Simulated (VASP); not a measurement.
**PdAu4: single point with r2SCAN**

Crystal: PdAu4.

```xyz
5
Lattice="-2.8142 2.8142 2.8142 2.8142 -2.8142 2.8142 2.8142 2.8142 -2.8142" Properties=species:S:1:pos:R:3 pbc="T T T"
Pd    0.0000    0.0000    0.0000
Au    1.4071    1.4071    1.4071
Au   -1.4071    1.4071    1.4071
Au    1.4071    1.4071   -1.4071
Au    1.4071   -1.4071    1.4071
```

The cell was built by a generator and needn't be a form met in nature.

```json
{"Program": "VASP 6.6.1", "Task": "single point", "Functional": "r2SCAN", "Potentials or basis": "VASP PAW PBE potentials, release 64 (Pd, Au)", "Cutoff": "520 eV", "k mesh": "5 × 5 × 5", "Occupations": "fermi-dirac, width 0.1 eV", "Spin": "no spin polarisation", "Dipole correction": "no", "Further INCAR settings": "ALGO = Normal; EDIFF = 1e-06; NBANDS = 35"}
```

The pressure is 31.3 GPa and the band gap on the k mesh is none (metal or under the smearing width).

Levels at points of the mesh, in eV from the Fermi level:
```csv
k point,band 24,band 25,band 26,band 27,band 28,band 29,band 30,band 31
"(0.00, 0.00, 0.00)",0.25,0.25,0.25,2.21,2.21,2.21,3.47,3.47
```

Run time: 72 s on 1 thread of Intel(R) Xeon(R) Platinum 8559C (Emerald Rapids) (shared host), peak memory 0.22 GiB.

Caveat: the pressure on the cell as given is tens of GPa; the PAW data sets were made with another functional, which shifts forces and pressure a little. Spin-orbit coupling is left out, which matters for the levels of Au.
